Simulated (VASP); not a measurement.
Level of theory: r2SCAN meta-GGA, VASP's PBE PAW potentials (set 64) (plane waves; VASP).

Input for VASP

**INCAR**
```
METAGGA=R2SCAN
SYSTEM=As
SIGMA=0.05   ! width (eV)
ENCUT=480   ! plane-wave cut-off (eV)
ISMEAR=0   ! Gaussian
LWAVE=.False.
EDIFF=1E-7
NELM=100   ! most electronic steps
ISIF=2
LMAXMIX=4   ! l cut-off of mixed one-centre charges
LREAL=.False.   ! projection in real space or not
LMIXTAU=.True.
PREC=Accurate
LCHARG=.False.
LASPH=.True.   ! aspherical one-centre terms
ALGO=Normal
```

POSCAR:
```
As
1
    5.1624092686    -1.7940592306     0.5093605565
    5.1624092686     1.7940592306     0.5093605565
    4.2459693543     0.0000000000     3.4785495487
As
2
Direct
  0.2216572749   0.2216572749   0.1870636892
  0.7884233951   0.7884233951   0.7884233952
```

KPOINTS:
```
Automatic mesh
0
Gamma
8 8 8
0 0 0
```

POTCAR, in this order: As (PBE.64 set). Program: vasp_std.

What will the output report for the number of irreducible k-points (NKPTS), number of bands (NBANDS), largest plane-wave count, number of space-group operations, FFT grid (NGX, NGY, NGZ)?

The number of irreducible k-points (NKPTS) is 150 and the number of bands (NBANDS) comes out as 9. The largest plane-wave count comes out as 1372 and the number of space-group operations is 4. The FFT grid (NGX, NGY, NGZ) is 40 × 40 × 40.

The crystal is arsenic in the A7 structure type, but the cell is hypothetical: its layers lie much further apart than in real grey arsenic, and one atom was moved on purpose.
